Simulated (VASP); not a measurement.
Input:

```
CELL_PARAMETERS angstrom
      5.57541     0.00000     0.00000
     -2.78771     4.82845     0.00000
      0.00000     0.00000     4.49001
ATOMIC_POSITIONS crystal
  Mn 0.83807 0.67614 0.75000
  Mn 0.16193 0.32386 0.25000
  Mn 0.16193 0.83807 0.25000
  Mn 0.83807 0.16193 0.75000
  Mn 0.32386 0.16193 0.75000
  Mn 0.67614 0.83807 0.25000
  Sn 0.66667 0.33333 0.25000
  Sn 0.33333 0.66667 0.75000
```

Calculation: PBEsol GGA, VASP's PBE PAW potentials (set 64) (plane waves; VASP). Numerical set-up: 300 eV cut-off, 3×3×4 Γ-centred mesh, first-order Methfessel-Paxton smearing of 0.20 eV, potentials Mn_pv Sn_d.

At this cut-off the stress carries a Pulay error, which pulls relaxed volumes low. Energy and stress use the plane-wave basis of the starting cell. The run has a spin-polarised start. Other spin orders were not tried in this run. Real Mn3Sn is a non-collinear antiferromagnet, so the relaxed cell and moments here are those of a ferromagnetic model state, not of its true magnetic order.

Question: The ions, cell shape and volume are relaxed. What does this cell relax into?

Answer: 
```
CELL_PARAMETERS angstrom
      5.36139     0.00000     0.00000
     -2.68070     4.64310     0.00000
      0.00000     0.00000     4.23300
ATOMIC_POSITIONS crystal
  Mn 0.84920 0.69839 0.75000
  Mn 0.15080 0.30161 0.25000
  Mn 0.15080 0.84920 0.25000
  Mn 0.84920 0.15080 0.75000
  Mn 0.30161 0.15080 0.75000
  Mn 0.69839 0.84920 0.25000
  Sn 0.66667 0.33333 0.25000
  Sn 0.33333 0.66667 0.75000
```
Space group P6_3/mmc (194), at a tolerance of 0.03 Å. The cell ends with 9.53 μB, on the sites 1.58 1.58 1.58 1.58 1.58 1.58 -0.09 -0.09 μB.

Question: How do energy and volume change from the first to the last step?

Answer: The energy (σ→0) changes by -128.2 meV/atom and the volume by -12.8 %, in 16 ionic steps.

The structure comes from a computed database's Mn3Sn entry; how it stands against other phases isn't given here. This run relaxes it. Symmetry was kept, so distortions that lower it aren't found. The k-mesh is coarse (spacing up to 0.45 per Å, 2π included), so the numbers may not be converged in it. The run is one of a series of settings (EDIFFG = -0.01, IBRION = 2, ISIF = 3, NSW = 50 against the base run), some of them coarse on purpose.
